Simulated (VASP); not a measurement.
# TlGa (Fm-3m) in VASP: notebook

One crystal, TlGa, is run at these levels: PBEsol; tasks: single point, relaxation of cell and atoms.

Everything below comes from runs of VASP 6.6.1. Logs are shortened: lines on timing, memory, paths and dates and some standing lists are left out, and cuts for length are marked.

**1. The structure**

It takes space group Fm-3m (No. 225, cubic). Conventional cell: a = 5.282 Å, b = 5.282 Å, c = 5.282 Å, α = 90.00°, β = 90.00°, γ = 90.00°. Tl (site symmetry m-3m) is surrounded by 6 Ga at 2.64 Å. Ga (site symmetry m-3m) has 6 Tl at 2.64 Å as nearest neighbours.

The cell was built by a generator and needn't be a form met in nature.

**2. Single point, PBEsol**

File INCAR:

```
SYSTEM = TlGa
PREC = Accurate
ENCUT = 520
EDIFF = 1E-6
ISMEAR = 0
SIGMA = 0.1
LREAL = .False.
LASPH = .True.
NELM = 100
ALGO = Fast
ISIF = 2
LWAVE = .False.
LCHARG = .False.
GGA = PS
NBANDS = 20
```

File KPOINTS:

```
regular mesh
0
Gamma
  6 6 6
  0 0 0
```

File POSCAR:

```
TlGa
1.0
    0.0000000000      2.6410300000      2.6410300000
    2.6410300000      0.0000000000      2.6410300000
    2.6410300000      2.6410300000      0.0000000000
Tl Ga
1 1
Direct
    0.0000000000      0.0000000000      0.0000000000
    0.5000000000      0.5000000000      0.5000000000
```

Potentials or basis: VASP PAW PBE potentials, release 64 (Tl_d, Ga_d).

On the command line:

```sh
$ cat potpaw_PBE.64/Tl_d/POTCAR potpaw_PBE.64/Ga_d/POTCAR > POTCAR
$ mpirun -np 1 vasp_std > vasp.out
```

OUTCAR:

```text
SYSTEM = TlGa
   PREC = Accurate
   ENCUT = 520
   EDIFF = 1E-6
   ISMEAR = 0
   LREAL = .False.
   LASPH = .True.
   NELM = 100
   ISIF = 2
   GGA = PS

 ion  position               nearest neighbor table
   1  0.000  0.000  0.000-   2 2.64   2 2.64   2 2.64   2 2.64   2 2.64   2 2.64
   2  0.500  0.500  0.500-   1 2.64   1 2.64   1 2.64   1 2.64   1 2.64   1 2.64

  LATTYP: Found a face centered cubic cell.
 ALAT       =     5.2820600000

  Lattice vectors:

 A1 = (   0.0000000000,   2.6410300000,   2.6410300000)
 A2 = (   2.6410300000,   0.0000000000,   2.6410300000)
 A3 = (   2.6410300000,   2.6410300000,   0.0000000000)

Analysis of symmetry for initial positions (statically):
=====================================================================
 Subroutine PRICEL returns:
 Original cell was already a primitive cell.

 Routine SETGRP: Setting up the symmetry group for a
 face centered cubic supercell.

 Subroutine GETGRP returns: Found 48 space group operations
 (whereof 48 operations were pure point group operations)
 out of a pool of 48 trial point group operations.

The static configuration has the point symmetry O_h .

Analysis of symmetry for dynamics (positions and initial velocities):
=====================================================================
 Subroutine PRICEL returns:
 Original cell was already a primitive cell.

 Routine SETGRP: Setting up the symmetry group for a
 face centered cubic supercell.

 Subroutine GETGRP returns: Found 48 space group operations
 (whereof 48 operations were pure point group operations)
 out of a pool of 48 trial point group operations.

The dynamic configuration has the point symmetry O_h .

 Subroutine INISYM returns: Found 48 space group operations
 (whereof 48 operations are pure point group operations),
 and found     1 'primitive' translations

----------------------------------------------------------------------------------------

                                     Primitive cell

  volume of cell :      36.8426

  direct lattice vectors                    reciprocal lattice vectors
     0.000000000  2.641030000  2.641030000    -0.189320076  0.189320076  0.189320076
     2.641030000  0.000000000  2.641030000     0.189320076 -0.189320076  0.189320076
     2.641030000  2.641030000  0.000000000     0.189320076  0.189320076 -0.189320076

  length of vectors
     3.734980445  3.734980445  3.734980445     0.327911990  0.327911990  0.327911990

  position of ions in fractional coordinates (direct lattice)
     0.000000000  0.000000000  0.000000000
     0.500000000  0.500000000  0.500000000

  ion indices of the primitive-cell ions
   primitive index   ion index
                 1           1
                 2           2

----------------------------------------------------------------------------------------

 KPOINTS: regular mesh

Automatic generation of k-mesh.
 Grid dimensions read from file:
 generate k-points for:    6    6    6

 Generating k-lattice:

  Cartesian coordinates                     Fractional coordinates (reciprocal lattice)
    -0.031553346  0.031553346  0.031553346     0.166666667  0.000000000  0.000000000
     0.031553346 -0.031553346  0.031553346     0.000000000  0.166666667  0.000000000
     0.031553346  0.031553346 -0.031553346     0.000000000  0.000000000  0.166666667

  Length of vectors
     0.054651998  0.054651998  0.054651998

  Shift w.r.t. Gamma in fractional coordinates (k-lattice)
     0.000000000  0.000000000  0.000000000

 Subroutine IBZKPT returns following result:
 ===========================================

 Found     16 irreducible k-points:

 Following reciprocal coordinates:
            Coordinates               Weight
  0.000000  0.000000  0.000000      1.000000
  0.166667  0.000000  0.000000      8.000000
  0.333333  0.000000  0.000000      8.000000
  0.500000  0.000000  0.000000      4.000000
  0.166667  0.166667  0.000000      6.000000
  0.333333  0.166667  0.000000     24.000000
[... 8 lines left out ...]
 -0.333333  0.333333  0.166667     24.000000
 -0.333333  0.500000  0.166667     12.000000
   k-points           NKPTS =     16   k-points in BZ     NKDIM =     16   number of bands    NBANDS=     20
   number of dos      NEDOS =    301   number of ions     NIONS =      2
   total plane-waves  NPLWV =  21952
   dimension x,y,z NGX =    28 NGY =   28 NGZ =   28
   dimension x,y,z NGXF=    56 NGYF=   56 NGZF=   56
   ions per type =               1   1
   NGX,Y,Z   is equivalent  to a cutoff of  12.46, 12.46, 12.46 a.u.
   NGXF,Y,Z  is equivalent  to a cutoff of  24.93, 24.93, 24.93 a.u.
 SYSTEM =  TlGa
   PREC   = accura    normal or accurate (medium, high low for compatibility)
   ISTART =      0    job   : 0-new  1-cont  2-samecut
   ICHARG =      2    charge: 1-file 2-atom 10-const
   ISPIN  =      1    spin polarized calculation?
   LNONCOLLINEAR =      F non collinear calculations
   LSORBIT =      F    spin-orbit coupling
   LASPH  =      T    aspherical Exc in radial PAW
   ENCUT  =  520.0 eV  38.22 Ry    6.18 a.u.   6.94  6.94  6.94*2*pi/ulx,y,z
   NELM   =    100;   NELMIN=  2; NELMDL= -5     # of ELM steps
   EDIFF  = 0.1E-05   stopping-criterion for ELM
   LREAL  =      F    real-space projection
   EDIFFG = 0.1E-04   stopping-criterion for IOM
   NSW    =      0    number of steps for IOM
   IBRION =     -1    ionic relax: 0-MD 1-quasi-New 2-CG
   NFREE  =      0    steps in history (QN), initial steepest desc. (CG)
   ISIF   =      2    stress and relaxation
   ISYM   =      2    0-nonsym 1-usesym 2-fastsym
   POTIM  = 0.5000    time-step for ionic-motion
   TEBEG  =    0.0;   TEEND  =   0.0 temperature during run
   PSTRESS=    0.0 pullay stress
   NELECT =      26.0000    total number of electrons
   NUPDOWN=      -1.0000    fix difference up-down
   EMIN   =  10.00;   EMAX   =-10.00  energy-range for DOS
   EFERMI =   0.00;   METHOD = LEGACY
   ISMEAR =     0;   SIGMA  =   0.10  broadening in eV -4-tet -1-fermi 0-gaus
   EFERMI_NEDOS =   21; number of points for ismear=-14 and -15
   IALGO  =     68    algorithm
   IMIX   =      4    mixing-type and parameters
     AMIX     =   0.40;   BMIX     =  1.00
     AMIX_MAG =   1.60;   BMIX_MAG =  1.00
  volume/ion in A,a.u.               =      18.42       124.31
  Fermi-wavevector in a.u.,A,eV,Ry     =   1.457525  2.754322 28.903924  2.124378
  Thomas-Fermi vector in A             =   2.574316
   LORBIT       =      0    0 simple, 1 ext, 2 COOP (PROOUT), +10 PAW based schemes
   GGA     = PS    functional components
   LHFCALC =     F    Hartree Fock is set to
   AEXX    =    0.0000 exact exchange contribution
   IVDW    =     0    specifies the selected vdW correction
   LEPSILON=     F    determine dielectric tensor
   LRPA    =     F    only Hartree local field effects (RPA)
 non-spin polarized calculation
 RMM-DIIS sequential band-by-band and
 Gauss-broadening in eV      SIGMA  =   0.10
  energy-cutoff  :      520.00
  volume of cell :       36.84
 maximum number of plane-waves:      1018
   NGX = 13   NGY = 13   NGZ = 13

 number of electron      25.9999997 magnetization

 Free energy of the ion-electron system (eV)
  ---------------------------------------------------
  ext. energy  EPLUGINS =         0.00000000
  ---------------------------------------------------
  free energy    TOTEN  =        -4.85792902 eV

  energy without entropy =       -4.85217148  energy(sigma->0) =       -4.85505025

 E-fermi :   8.6508     XC(G=0): -11.9547

 val. band max:        8.6204674845   @ k =   0.5000   0.3333   0.1667
 cond. band min:       8.8606385299   @ k =  -0.1667   0.1667   0.0000
 fundamental gap:      0.2401710454
 Fermi energy:         8.6507810439

 k-point     1 :       0.0000    0.0000    0.0000
  band No.  band energies     occupation
      1      -6.6467      2.00000
      2      -6.6467      2.00000
      3      -6.4543      2.00000
      4      -6.4543      2.00000
      5      -6.4543      2.00000
      6      -3.8516      2.00000
[... 12 lines left out ...]
     19      18.4560      0.00000
     20      18.7509      0.00000

 k-point     2 :       0.1667    0.0000    0.0000
  band No.  band energies     occupation
      1      -6.5992      2.00000
      2      -6.5992      2.00000
      3      -6.4410      2.00000
      4      -6.4298      2.00000
      5      -6.4298      2.00000
      6      -3.4429      2.00000
[... 12 lines left out ...]
     19      17.6812      0.00000
     20      19.3346      0.00000

 k-point     3 :       0.3333    0.0000    0.0000
  band No.  band energies     occupation
      1      -6.4979      2.00000
      2      -6.4979      2.00000
      3      -6.4114      2.00000
      4      -6.3779      2.00000
      5      -6.3779      2.00000
      6      -3.4483      2.00000
[... 12 lines left out ...]
     19      20.6161      0.00000
     20      21.2048      0.00000

 k-point     4 :       0.5000    0.0000    0.0000
  band No.  band energies     occupation
      1      -6.4457      2.00000
      2      -6.4457      2.00000
      3      -6.3948      2.00000
      4      -6.3480      2.00000
      5      -6.3480      2.00000
      6      -3.5499      2.00000
[... 12 lines left out ...]
     19      23.0964      0.00000
     20      23.1122      0.00000

 k-point     5 :       0.1667    0.1667    0.0000
  band No.  band energies     occupation
      1      -6.6313      2.00000
      2      -6.5603      2.00000
      3      -6.4697      2.00000
      4      -6.4096      2.00000
      5      -6.4096      2.00000
      6      -3.4608      2.00000
[... 12 lines left out ...]
     19      18.5931      0.00000
     20      21.1023      0.00000
[... 169 lines left out ...]
      6      -4.1589      2.00000
[... 12 lines left out ...]
     19      23.8527      0.00000
     20      23.9581      0.00000

 k-point    14 :       0.5000    0.3333    0.1667
  band No.  band energies     occupation
      1      -6.5571      2.00000
      2      -6.4726      2.00000
      3      -6.4457      2.00000
      4      -6.3584      2.00000
      5      -6.3477      2.00000
      6      -3.7882      2.00000
[... 12 lines left out ...]
     19      21.2231      0.00000
     20      23.4017      0.00000

 k-point    15 :      -0.3333    0.3333    0.1667
  band No.  band energies     occupation
      1      -6.5367      2.00000
      2      -6.4722      2.00000
      3      -6.3992      2.00000
      4      -6.3916      2.00000
      5      -6.3353      2.00000
      6      -3.7767      2.00000
[... 12 lines left out ...]
     19      21.6423      0.00000
     20      22.8601      0.00000

 k-point    16 :      -0.3333    0.5000    0.1667
  band No.  band energies     occupation
      1      -6.5668      2.00000
      2      -6.5067      2.00000
      3      -6.4569      2.00000
      4      -6.3601      2.00000
      5      -6.3264      2.00000
      6      -3.9610      2.00000
[... 12 lines left out ...]
     19      23.8465      0.00000
     20      24.3566      0.00000

------------------------ aborting loop because EDIFF is reached ----------------------------------------

  FORCE on cell =-STRESS in cart. coord.  units (eV):
  Direction    XX          YY          ZZ          XY          YZ          ZX
  --------------------------------------------------------------------------------------
  -------------------------------------------------------------------------------------
  Total        5.7909108      5.7909108      5.7909108     -0.0000000     -0.0000000      0.0000000
  in kB      251.8299956    251.8299956    251.8299956     -0.0000000     -0.0000000      0.0000000
  external PRESSURE =     251.8299956 kB  Pullay stress =       0.0000000 kB

 VOLUME and BASIS-vectors are now :
 -----------------------------------------------------------------------------
  energy-cutoff  :      520.00
  volume of cell :       36.84
      direct lattice vectors                 reciprocal lattice vectors
     0.000000000  2.641030000  2.641030000    -0.189320076  0.189320076  0.189320076
     2.641030000  0.000000000  2.641030000     0.189320076 -0.189320076  0.189320076
     2.641030000  2.641030000  0.000000000     0.189320076  0.189320076 -0.189320076

 POSITION                                       TOTAL-FORCE (eV/Angst)
 -----------------------------------------------------------------------------------
      0.00000      0.00000      0.00000         0.000000      0.000000     -0.000000
      2.64103      2.64103      2.64103        -0.000000      0.000000      0.000000
 -----------------------------------------------------------------------------------
    total drift:                                0.000000      0.000000      0.000000

  FREE ENERGIE OF THE ION-ELECTRON SYSTEM (eV)
  ---------------------------------------------------
  free  energy   TOTEN  =        -4.8579290249 eV

  energy  without entropy=       -4.8521714758  energy(sigma->0) =       -4.85505025
```

Run time: 8.3 s. Hardware: 1 thread of AMD EPYC 9R45 (Zen 5), shared host; peak memory 0.13 GiB.

Results:

```
Free energy            : -4.8579 eV
Pressure               : 25.2 GPa
Band gap on the k mesh : none (metal or under the smearing width)
```

Levels at points of the mesh, in eV from the Fermi level:
| k point | band 10 | band 11 | band 12 | band 13 | band 14 | band 15 |
| --- | --- | --- | --- | --- | --- | --- |
| (0.00, 0.00, 0.00) | -11.66 | -11.66 | 2.76 | 2.76 | 2.76 | 5.31 |
| (0.50, 0.00, 0.00) | -11.68 | -7.89 | -7.75 | 4.41 | 4.41 | 4.60 |
| (0.50, 0.50, 0.00) | -11.57 | -6.43 | -5.07 | -1.09 | -1.09 | -0.83 |

Caveat: so large a pressure means that the cell lies far from this level's equilibrium, or that cutoff or potentials fall short; the potentials were made for another functional, which shifts forces and pressure. The run has no spin-orbit coupling, so splittings on Tl are missing.

**3. Single point, PBEsol**

This run uses another cell than the first one, of 24.66 Å³/atom, 1.339 times its volume.

File INCAR:

```
SYSTEM = TlGa
ALGO = Normal ; EDIFF = 1E-6
ENCUT = 520 ; GGA = PS
ISIF = 2 ; ISMEAR = 0
LASPH = .True. ; LCHARG = .False.
LREAL = .False. ; LWAVE = .False.
NBANDS = 20 ; NELM = 80
PREC = Accurate ; SIGMA = 0.1
```

File KPOINTS:

```
k-points
0
Gamma
  12 12 12
  0 0 0
```

File POSCAR:

```
TlGa
1.0
    0.0000000000      2.9107075564      2.9107075564
    2.9107075564      0.0000000000      2.9107075564
    2.9107075564      2.9107075564      0.0000000000
Tl Ga
1 1
Direct
    0.0000000000      0.0000000000      0.0000000000
    0.5000000000      0.5000000000      0.5000000000
```

Potentials or basis: VASP PAW PBE potentials, release 64 (Tl_d, Ga_d).

On the command line:

```sh
$ cat potpaw_PBE.64/Tl_d/POTCAR potpaw_PBE.64/Ga_d/POTCAR > POTCAR
$ mpirun -np 1 vasp_std > vasp.out
```

It took 27 s on 1 thread of AMD EPYC 9R45 (Zen 5), shared host; peak memory 0.19 GiB.

The run converged. Its results:

```
Free energy            : -5.5965 eV
Pressure               : -0.1 GPa
Band gap on the k mesh : none (metal or under the smearing width)
```

Levels at points of the mesh, in eV from the Fermi level:
```tsv
k point	band 10	band 11	band 12	band 13	band 14	band 15	band 16	band 17
(0.00, 0.00, 0.00)	-11.35	-10.29	1.75	2.24	2.24	2.24	8.18	8.19
(0.50, 0.00, 0.00)	-11.29	-6.94	-6.57	3.46	3.46	3.64	3.64	3.93
(0.50, 0.50, 0.00)	-11.24	-6.28	-3.63	-2.34	-0.61	-0.61	4.73	11.19
```

Caveat: the PAW data sets were made with another functional, which shifts forces and pressure a little.

**4. Relaxation of cell and atoms, PBEsol**

This run uses another cell than the first one, of 24.74 Å³/atom, 1.343 times its volume.

File INCAR:

```
SYSTEM = TlGa
PREC     = Accurate       ! precision mode
ENCUT    = 600            ! plane-wave cutoff, eV
EDIFF    = 1E-6           ! SCF threshold, eV
ISMEAR   = 0              ! smearing method
SIGMA    = 0.1            ! smearing width, eV
LREAL    = .FALSE.        ! projectors in reciprocal space
LASPH    = .TRUE.         ! aspherical terms in the spheres
NELM     = 100            ! most SCF steps
ALGO     = Normal         ! electronic algorithm
ISIF     = 3              ! what is computed and relaxed
LWAVE    = .FALSE.        ! write WAVECAR
LCHARG   = .FALSE.        ! write CHGCAR
GGA      = PS             ! functional
IBRION   = 2              ! ionic algorithm
NSW      = 100            ! ionic steps
EDIFFG   = -0.005         ! ionic threshold
```

File KPOINTS:

```
Automatic mesh
0
G
  12 12 12
  0 0 0
```

File POSCAR:

```
TlGa
1.0
    0.0000000000      2.9139980621      2.9139980621
    2.9139980621      0.0000000000      2.9139980621
    2.9139980621      2.9139980621      0.0000000000
Tl Ga
1 1
Direct
    0.0000000000      0.0000000000      0.0000000000
    0.5000000000      0.5000000000      0.5000000000
```

On the command line:

```sh
$ cat potpaw_PBE.64/Tl_d/POTCAR potpaw_PBE.64/Ga_d/POTCAR > POTCAR
$ mpirun -np 1 vasp_std > vasp.out
```

Wall time 94 s (1 thread of AMD EPYC 9R45 (Zen 5), shared host); peak memory 0.23 GiB.

Results (log left out):

```yaml
Free_energy: -5.5965 eV
Relaxed_volume: 24.63 Å³/atom
Relaxed_cell: a = 4.115 Å, b = 4.115 Å, c = 4.115 Å, α = 60.00°, β = 60.00°, γ = 60.00°
Space_group_after_relaxing_to_0.05_Å: Fm-3m (No. 225)
Energy_gained_by_relaxing: 0.1 meV/atom
Ionic_steps: 4
Pressure_after_relaxing: 0.0 GPa
Band_gap_on_the_k_mesh: none (metal or under the smearing width)
```

Step by step:
```csv
step,energy change (eV),largest force (eV/Å),pressure (GPa),volume (Å³)
1,0.0000,0.0000,-0.19,49.49
2,-0.0001,0.0000,-0.04,49.28
3,-0.0001,0.0000,0.04,49.22
4,-0.0001,0.0000,-0.01,49.25
```

Final structure:
```yaml
crystal:
  lattice:
    - [0.00000, 2.90941, 2.90941]
    - [2.90941, 0.00000, 2.90941]
    - [2.90941, 2.90941, 0.00000]
  atoms:
    - { symbol: Tl, position: [0.00000, 0.00000, 0.00000] }
    - { symbol: Ga, position: [0.50000, 0.50000, 0.50000] }
```

Levels at points of the mesh, in eV from the Fermi level:
```tsv
k point	band 10	band 11	band 12	band 13	band 14	band 15	band 16	band 17
(0.00, 0.00, 0.00)	-11.35	-10.30	1.76	2.24	2.24	2.24	8.18	8.20
(0.50, 0.00, 0.00)	-11.29	-6.95	-6.58	3.47	3.47	3.64	3.64	3.93
(0.50, 0.50, 0.00)	-11.24	-6.28	-3.63	-2.33	-0.61	-0.61	4.73	11.21
```

Caveat: the PAW data sets were made with another functional, which shifts forces and pressure a little. Spin-orbit coupling is left out, which matters for the levels of Tl.

**5. Summary**

| task | cell | k mesh | cutoff (eV) | gap on the mesh (eV) | pressure (GPa) |
| --- | --- | --- | --- | --- | --- |
| single point | Fm-3m, 18.42 Å³/atom | 6 × 6 × 6 | 520 | none | 25.2 |
| single point | Fm-3m, 24.66 Å³/atom | 12 × 12 × 12 | 520 | none | -0.1 |
| relaxation of cell and atoms | relaxed | 12 × 12 × 12 | 600 | none | 0.0 |

Alike in all rows: level PBEsol; potentials or basis VASP PAW PBE potentials, release 64 (Tl_d, Ga_d); no spin polarisation; smearing gaussian 0.1 eV.

Caveats: the PAW data sets were made with another functional, which shifts forces and pressure a little (some runs); so large a pressure means that the cell lies far from this level's equilibrium, or that cutoff or potentials fall short (some runs); the potentials were made for another functional, which shifts forces and pressure (some runs).

Total energies depend on the potentials used, so only differences within one code and one set of settings carry meaning.
